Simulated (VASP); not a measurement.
Method: PBEsol GGA, VASP's PBE PAW potentials (set 64) (plane waves; VASP).

VASP ran on this input.

### KPOINTS
```
Automatic
0
gamma
6 6 3
0 0 0
```

**INCAR**
```
! general
SYSTEM =CdI2
PREC   =Accurate
ENCUT  =520
LREAL  =F
LASPH  =T

! electronic loop
EDIFF  =1E-7
NELM   =100
ALGO   =Normal
LMAXMIX=4

! smearing
ISMEAR =0
SIGMA  =0.05

! functional
GGA    =PS

! ions
IBRION =2
NSW    =30
ISIF   =4
EDIFFG =-0.01

! output
LWAVE  =F
LCHARG =F
```

File POSCAR:
```
CdI2
1
    2.1369432787    -3.7012946208     0.0000000000
    2.1369432787     3.7012946208     0.0000000000
   -0.0000000000    -0.0000000000     7.0245886484
Cd I
1 2
Direct
  0.0000000000   0.0000000000   0.0000000000
  0.3333330000   0.6666670000   0.2449537792
  0.6666670000   0.3333330000   0.7550462208
```

POTCAR, in this order: Cd I (PBE.64 set). Program: vasp_std.

Output

File OSZICAR:
```
       N       E                     dE             d eps       ncg     rms          rms(c)
DAV:   1     0.165836588181E+03    0.16584E+03   -0.11684E+04   578   0.130E+03
DAV:   2     0.265071745002E+01   -0.16319E+03   -0.15982E+03   764   0.277E+02
DAV:   3    -0.655572123486E+01   -0.92064E+01   -0.91940E+01   624   0.682E+01
DAV:   4    -0.670940177621E+01   -0.15368E+00   -0.15366E+00   921   0.848E+00
DAV:   5    -0.671044368745E+01   -0.10419E-02   -0.10419E-02   722   0.532E-01    0.634E+00
DAV:   6    -0.639244454464E+01    0.31800E+00   -0.75303E-01   604   0.970E+00    0.527E+00
DAV:   7    -0.636665628268E+01    0.25788E-01   -0.21092E-01   700   0.307E+00    0.225E+00
DAV:   8    -0.636510061410E+01    0.15557E-02   -0.27106E-02   623   0.201E+00    0.363E-01
DAV:   9    -0.636484033604E+01    0.26028E-03   -0.29058E-03   705   0.641E-01    0.120E-01
DAV:  10    -0.636483072975E+01    0.96063E-05   -0.30696E-04   638   0.183E-01    0.389E-02
DAV:  11    -0.636483684389E+01   -0.61141E-05   -0.21741E-05   669   0.398E-02    0.171E-02
DAV:  12    -0.636483700680E+01   -0.16291E-06   -0.17846E-06   758   0.971E-03    0.104E-02
DAV:  13    -0.636483684317E+01    0.16363E-06   -0.10984E-06   729   0.974E-03    0.796E-04
DAV:  14    -0.636483681442E+01    0.28754E-07   -0.62480E-08   362   0.255E-03
   1 F= -.63648368E+01 E0= -.63648368E+01  d E =-.636484E+01
       N       E                     dE             d eps       ncg     rms          rms(c)
DAV:   1    -0.636707214965E+01   -0.22353E-02   -0.11980E-01   580   0.177E+00    0.193E-01
DAV:   2    -0.636739199783E+01   -0.31985E-03   -0.43800E-03   655   0.379E-01    0.662E-02
DAV:   3    -0.636735619007E+01    0.35808E-04   -0.70742E-05   729   0.629E-02    0.463E-02
DAV:   4    -0.636734097439E+01    0.15216E-04   -0.42345E-05   655   0.467E-02    0.156E-02
DAV:   5    -0.636734155419E+01   -0.57980E-06   -0.58773E-06   628   0.177E-02    0.566E-03
DAV:   6    -0.636734158945E+01   -0.35262E-07   -0.13302E-07   508   0.306E-03
   2 F= -.63673416E+01 E0= -.63673416E+01  d E =-.250478E-02
       N       E                     dE             d eps       ncg     rms          rms(c)
DAV:   1    -0.636909961767E+01   -0.17581E-02   -0.10785E+00   578   0.533E+00    0.588E-01
DAV:   2    -0.637200706380E+01   -0.29074E-02   -0.39646E-02   653   0.114E+00    0.197E-01
DAV:   3    -0.637167851427E+01    0.32855E-03   -0.63840E-04   738   0.191E-01    0.136E-01
DAV:   4    -0.637153426446E+01    0.14425E-03   -0.39090E-04   660   0.143E-01    0.446E-02
DAV:   5    -0.637153808244E+01   -0.38180E-05   -0.54643E-05   629   0.545E-02    0.166E-02
DAV:   6    -0.637153823928E+01   -0.15684E-06   -0.12645E-06   747   0.896E-03    0.931E-03
DAV:   7    -0.637153835413E+01   -0.11485E-06   -0.68623E-07   700   0.516E-03    0.870E-04
DAV:   8    -0.637153840068E+01   -0.46550E-07   -0.11517E-07   405   0.219E-03
   3 F= -.63715384E+01 E0= -.63715384E+01  d E =-.670159E-02
       N       E                     dE             d eps       ncg     rms          rms(c)
DAV:   1    -0.637153643063E+01    0.19235E-05   -0.11870E-01   578   0.177E+00    0.197E-01
DAV:   2    -0.637185332809E+01   -0.31690E-03   -0.43417E-03   669   0.378E-01    0.660E-02
DAV:   3    -0.637181688988E+01    0.36438E-04   -0.70912E-05   730   0.623E-02    0.457E-02
DAV:   4    -0.637180234293E+01    0.14547E-04   -0.42675E-05   676   0.465E-02    0.153E-02
DAV:   5    -0.637180296355E+01   -0.62062E-06   -0.56221E-06   621   0.175E-02    0.574E-03
DAV:   6    -0.637180298965E+01   -0.26100E-07   -0.13247E-07   521   0.310E-03
   4 F= -.63718030E+01 E0= -.63718030E+01  d E =-.696618E-02
       N       E                     dE             d eps       ncg     rms          rms(c)
DAV:   1    -0.637758453828E+01   -0.57816E-02   -0.31914E-01   578   0.400E+00    0.418E-01
DAV:   2    -0.637441168322E+01    0.31729E-02   -0.62064E-03   598   0.665E-01    0.208E-01
DAV:   3    -0.637305459680E+01    0.13571E-02   -0.15590E-03   669   0.306E-01    0.101E-01
DAV:   4    -0.637285748939E+01    0.19711E-03   -0.46459E-04   663   0.170E-01    0.278E-02
DAV:   5    -0.637286270240E+01   -0.52130E-05   -0.32092E-05   706   0.494E-02    0.135E-02
DAV:   6    -0.637286401018E+01   -0.13078E-05   -0.15691E-06   664   0.790E-03    0.535E-03
DAV:   7    -0.637286464274E+01   -0.63256E-06   -0.69170E-07   680   0.548E-03    0.169E-03
DAV:   8    -0.637286470694E+01   -0.64195E-07   -0.93215E-08   503   0.180E-03
   5 F= -.63728647E+01 E0= -.63728647E+01  d E =-.106172E-02
       N       E                     dE             d eps       ncg     rms          rms(c)
DAV:   1    -0.637766093322E+01   -0.47963E-02   -0.29097E-01   578   0.382E+00    0.400E-01
DAV:   2    -0.637476388067E+01    0.28971E-02   -0.56428E-03   590   0.635E-01    0.198E-01
DAV:   3    -0.637352388943E+01    0.12400E-02   -0.14301E-03   685   0.293E-01    0.962E-02
DAV:   4    -0.637334357690E+01    0.18031E-03   -0.42090E-04   647   0.162E-01    0.266E-02
DAV:   5    -0.637334845945E+01   -0.48826E-05   -0.29439E-05   723   0.470E-02    0.129E-02
DAV:   6    -0.637334967212E+01   -0.12127E-05   -0.14484E-06   653   0.751E-03    0.522E-03
DAV:   7    -0.637335028394E+01   -0.61182E-06   -0.67982E-07   696   0.541E-03    0.160E-03
DAV:   8    -0.637335034395E+01   -0.60010E-07   -0.88342E-08   492   0.176E-03
   6 F= -.63733503E+01 E0= -.63733503E+01  d E =-.154735E-02
       N       E                     dE             d eps       ncg     rms          rms(c)
DAV:   1    -0.637435725226E+01   -0.10070E-02   -0.64208E-02   578   0.179E+00    0.187E-01
DAV:   2    -0.637371811309E+01    0.63914E-03   -0.12448E-03   590   0.305E-01    0.930E-02
DAV:   3    -0.637344350880E+01    0.27460E-03   -0.32312E-04   685   0.139E-01    0.450E-02
DAV:   4    -0.637340477116E+01    0.38738E-04   -0.92115E-05   648   0.745E-02    0.126E-02
DAV:   5    -0.637340578853E+01   -0.10174E-05   -0.60944E-06   713   0.214E-02    0.606E-03
DAV:   6    -0.637340605294E+01   -0.26441E-06   -0.30595E-07   626   0.366E-03    0.257E-03
DAV:   7    -0.637340619079E+01   -0.13785E-06   -0.16561E-07   547   0.268E-03    0.760E-04
DAV:   8    -0.637340620433E+01   -0.13542E-07   -0.19221E-08   353   0.898E-04
   7 F= -.63734062E+01 E0= -.63734062E+01  d E =-.160321E-02
```

### OUTCAR
```
------------------------ aborting loop because EDIFF is reached ----------------------------------------
  FORCE on cell =-STRESS in cart. coord.  units (eV):
  Direction    XX          YY          ZZ          XY          YZ          ZX
  --------------------------------------------------------------------------------------
  Total       -0.1076114     -0.1076114     -0.1045366     -0.0000000      0.0000000     -0.0000000
  in kB       -1.5515695     -1.5515697     -1.5072371     -0.0000000      0.0000000     -0.0000000
  external PRESSURE =      -1.5367921 kB  Pullay stress =       0.0000000 kB
  volume of cell :      111.12
      direct lattice vectors                 reciprocal lattice vectors
     2.118468543 -3.669295388 -0.000000000     0.236019554 -0.136265944  0.000000000
     2.118468543  3.669295388  0.000000000     0.236019554  0.136265944 -0.000000000
     0.000000000  0.000000000  7.147643014     0.000000000 -0.000000000  0.139906260
  FREE ENERGIE OF THE ION-ELECTRON SYSTEM (eV)
  ---------------------------------------------------
  free  energy   TOTEN  =        -6.3734062043 eV

  energy  without entropy=       -6.3734062043  energy(sigma->0) =       -6.37340620

 reached required accuracy - stopping structural energy minimisation
```
(Selected blocks of OUTCAR.)

File CONTCAR:
```
CdI2
   1.00000000000000
     2.1184685431921162   -3.6692953882187620   -0.0000000000000000
     2.1184685431921162    3.6692953882187620    0.0000000000000000
     0.0000000000000000    0.0000000000000000    7.1476430135312379
  Cd              I
     1     2
Direct
     0.0000000000000000    0.0000000000000000    0.0000000000000000
     0.3333330000000032    0.6666669999999968    0.2383411319775157
     0.6666669999999968    0.3333330000000032    0.7616588680224844
```

Without a dispersion term in the relaxation, distances and binding between the weakly bound layers, chains or molecules are unreliable, and so is what depends on them.

The compound is CdI2 in the 1T layered structure. This cell is one point of a volume scan, at 1.03 of the reference volume. Symmetry was kept, so distortions that lower it aren't found.
